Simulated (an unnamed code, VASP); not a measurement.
# Cu (dimer Cu chain): VASP beside the unnamed code, part 2 of 2

Aim: how closely do two programs agree when they are given the same cell, functional and k mesh? The structure shown is the start of the unnamed-code relaxation below; VASP solves that cell, so the two are compared at the walk's first step.

VASP 6.6.1 and the unnamed code.

So far. Step 4 (Differences): The forces differ by 8.6 meV/Å r.m.s., which is 1.9 % of the r.m.s. force of 0.459 eV/Å (both taken over all components).

## 7. Side by side

What differs besides the data sets and the points named for the pairs above, as far as they apply: the data sets hold 38 valence electrons in the unnamed code (on its default PAW (the set named soft_2) files) and 22 in VASP. Total energies have different zeros and are not compared.

Forces (eV/Å; atoms numbered as in POSCAR):

| atom | unnamed code x, y, z | VASP x, y, z |
| --- | --- | --- |
| Cu1 | 0.000, 0.000, -0.780 | 0.000, 0.000, -0.795 |
| Cu2 | 0.000, 0.000, 0.780 | 0.000, 0.000, 0.795 |

The forces differ by 8.5 meV/Å r.m.s., which is 1.8 % of the r.m.s. force of 0.459 eV/Å (both taken over all components). Moments aren't recorded for both runs of this pair, so they may hold unlike magnetic states.

## 8. The unnamed code: relaxation, LDA

The two programs are compared at the cell with which this relaxation starts, whose forces are those of its first step.

The structure compared here is the start of the unnamed-code relaxation; VASP solves that cell, so the two are compared at the walk's first step.

File input.yaml:

```yaml
crystal:
  lattice:
    - [7.5, 0.0, 0.0]
    - [0.0, 7.5, 0.0]
    - [0.0, 0.0, 5.016]
  atoms:
    - { symbol: Cu, position: [0.5, 0.5, 0.0], spin: 0.5 }
    - { symbol: Cu, position: [0.5, 0.5, 0.45], spin: 0.5 }
magnetization:
  spin_polarized: true
kpoints:
  mp_grid: { grid: [1, 1, 16] }
scf:
  occupations: { method: fermi_dirac, width: 0.05 }
hamiltonian:
  xc: lda
relax:
  cell: { fix: [a, b, alpha, beta, gamma] }
  max_steps: 60
```

The run is started by

```sh
dft run input.yaml --threads 4 --pin off --max-ram 8192MiB --backend cpu --events-out ev --progress --plain --runs-dir out
```

Numbers of over 12 decimals in the logs are rounded to 6 here.

What it wrote:

```text
[...]
Crystal: 2 atoms, lattice volume = 282.150 Å³
Basis set: ecut = 420 eV, 5545 PW (Γ)
Bands: 24, of which v1, the nominal top of the filled ones, is band 19 counted from 1 (18 counted from 0)
Symmetry: 16 space group operations
[...]
k-points: 9 of 16
[...]
Starting moments: Σ|m| = 1 μB on 2 of 2 sites
[...]
0.000000      -0.093954       0.000000
        0.000000       0.000000      -0.004714
  P = ⅓ Tr σ = -0.0642 GPa (-0.642 kbar)
--- Relaxed structure (5 steps of the walk, 5 accepted, 1 SCFs on fresh bases) ---
[...]
cell:  # Å, volume = 249.1845 Å³
    - [7.5, 0.0, 0.0]
    - [0.0, 7.5, 0.0]
    - [0.0, 0.0, 4.429946]
  atoms:
    - { symbol: Cu, position: [0.5, 0.5, -0.025000] }
    - { symbol: Cu, position: [0.5, 0.5, 0.475000] }
[key lines of the parts left out:]
SCF converged after 8 iterations
Magnetization: 0.0000 μB (19.0000 up, 19.0000 down)
Free energy (F): -13106.243018 eV
Fermi energy:    -3.514477 eV
```

The job ended after 13 s (4 threads of Arm Neoverse V2, shared host).

## 9. VASP: single point, LDA, start cell

The same cell, functional (in two slightly different forms), mesh and smearing now go to VASP, with its own data sets.

File INCAR:

```
SYSTEM = Cu
PREC = Accurate
ENCUT = 520
EDIFF = 1E-06
NELM = 200
ISMEAR = -1
SIGMA = 0.05
LREAL = .FALSE.
ALGO = Normal
GGA = CA
NBANDS = 18
ISPIN = 2
MAGMOM = 0 0
LASPH = .TRUE.
LMAXMIX = 4
LORBIT = 11
LWAVE = .FALSE.
LCHARG = .FALSE.
ISIF = 2
GGA_COMPAT = .FALSE.
KPAR = 2
```

File POSCAR:

```
Cu
1.0
    7.5000000000      0.0000000000      0.0000000000
    0.0000000000      7.5000000000      0.0000000000
    0.0000000000      0.0000000000      5.0160000000
Cu
2
Direct
    0.5000000000      0.5000000000      0.0000000000
    0.5000000000      0.5000000000      0.4500000000
```

File KPOINTS:

```
Automatic mesh
0
Gamma
1 1 16
0 0 0
```

Potentials, in the order of the species: Cu (LDA family, release 64).

The run is started by

```sh
mpirun -np 2 vasp_std
```

What it wrote:

```text
[banner, memory and clock lines left out]
running    2 mpi-ranks, on    1 nodes
[...]
LDA part: xc-table for (Slater(with rela. corr.)+CA(PZ))
 , standard interpolation
 POSCAR, INCAR and KPOINTS ok, starting setup
[...]
entering main loop
       N       E                     dE             d eps       ncg     rms          rms(c)
DAV:   1     0.136752167763E+03    0.13675E+03   -0.68843E+03   648   0.924E+02
DAV:   2    -0.123410333615E+00   -0.13688E+03   -0.11828E+03   648   0.219E+02
DAV:   3    -0.410248755589E+01   -0.39791E+01   -0.38893E+01   800   0.522E+01
DAV:   4    -0.418761694970E+01   -0.85129E-01   -0.84913E-01   724   0.924E+00
[...]
DAV:  16    -0.385681403535E+01   -0.39745E-05   -0.68999E-07   646   0.573E-03    0.754E-04
DAV:  17    -0.385681516505E+01   -0.11297E-05   -0.29248E-07   522   0.220E-03    0.841E-04
DAV:  18    -0.385681523957E+01   -0.74524E-07   -0.32225E-08   506   0.233E-03
   1 F= -.38568152E+01 E0= -.38464714E+01  d E =-.206877E-01  mag=     0.0000
```

Hardware: 2 MPI ranks of AMD EPYC 7B13 (Zen 3), shared host.

Parts of OUTCAR (step 9):

```text
  Total       -0.1878213     -0.1878213     -3.8150850     -0.0000000      0.0000000      0.0000000
  in kB       -1.0665357     -1.0665357    -21.6638055     -0.0000000      0.0000000      0.0000000
  external PRESSURE =      -7.9322923 kB  Pullay stress =       0.0000000 kB

 POSITION                                       TOTAL-FORCE (eV/Angst)
 -----------------------------------------------------------------------------------
      3.75000      3.75000      0.00000         0.000000     -0.000000     -0.495864
      3.75000      3.75000      2.25720        -0.000000      0.000000      0.495864
 -----------------------------------------------------------------------------------
    total drift:                                0.000000      0.000000     -0.000000

  FREE ENERGIE OF THE ION-ELECTRON SYSTEM (eV)
  ---------------------------------------------------
  free  energy   TOTEN  =        -3.8568152396 eV

  energy  without entropy=       -3.8361275474  energy(sigma->0) =       -3.84647139

 magnetization (x)
# of ion       s       p       d       tot
------------------------------------------
    1        0.000   0.000  -0.000  -0.000
    2        0.000   0.000  -0.000  -0.000
--------------------------------------------------
tot          0.000   0.000  -0.000  -0.000

[... 2 parts as in an earlier step ...]

[... 1 further part left out ...]
[key lines of the parts left out:]
E-fermi :  -4.4012
```

## 10. Differences

What differs besides the data sets and the points named for the pairs above, as far as they apply: the two LDA forms differ slightly; the data sets hold 38 valence electrons in the unnamed code (on its default PAW (the set named soft_2) files) and 22 in VASP; VASP's log shows a relativistic correction to its local exchange, the unnamed code's none. Total energies have different zeros and are not compared.

Forces (eV/Å; atoms numbered as in POSCAR):

| atom | unnamed code x, y, z | VASP x, y, z |
| --- | --- | --- |
| Cu1 | 0.000, 0.000, -0.477 | 0.000, 0.000, -0.496 |
| Cu2 | 0.000, 0.000, 0.477 | 0.000, 0.000, 0.496 |

The forces differ by 11 meV/Å r.m.s., which is 3.9 % of the r.m.s. force of 0.286 eV/Å (both taken over all components). Moments aren't recorded for both runs of this pair, so they may hold unlike magnetic states.

## 11. What came out

| Property | Result |
| --- | --- |
| r.m.s. force difference (single point, PBE, start cell, pair 1) | 1.9 % of the r.m.s. force |
| r.m.s. force difference (single point, PBE, start cell, pair 2) | 1.8 % of the r.m.s. force |
| r.m.s. force difference (single point, LDA, start cell) | 3.9 % of the r.m.s. force |

**Reading.** The r.m.s. force difference is 3.9 % of the r.m.s. force (single point, LDA, start cell), beyond the 3 % picked in this series as the mark of a large difference. The data sets hold unlike numbers of valence electrons (38 in the unnamed code and 22 in VASP), so part of the differences may come from the potentials. Pairs 1 and 2 hold one cell, so they aren't independent. 5 further pairs of this series are not shown here. How closely two codes agree says nothing of how well the functional describes the real material.

[Lines on the potential files, build, host, timing and source positions are cut from VASP's logs without a mark.]

[Logs are printed without paths, hosts, clocks, repeated set-up lines and the standing remarks that a program may print on its own settings, such as how far it seeks lower states.]

[Hosts, paths, dates, database ids (printed as entryN), source tags and the programs' standing remarks are cut or masked in the printed files.]

[VASP runs that did not converge can be left out without a line of their own.]
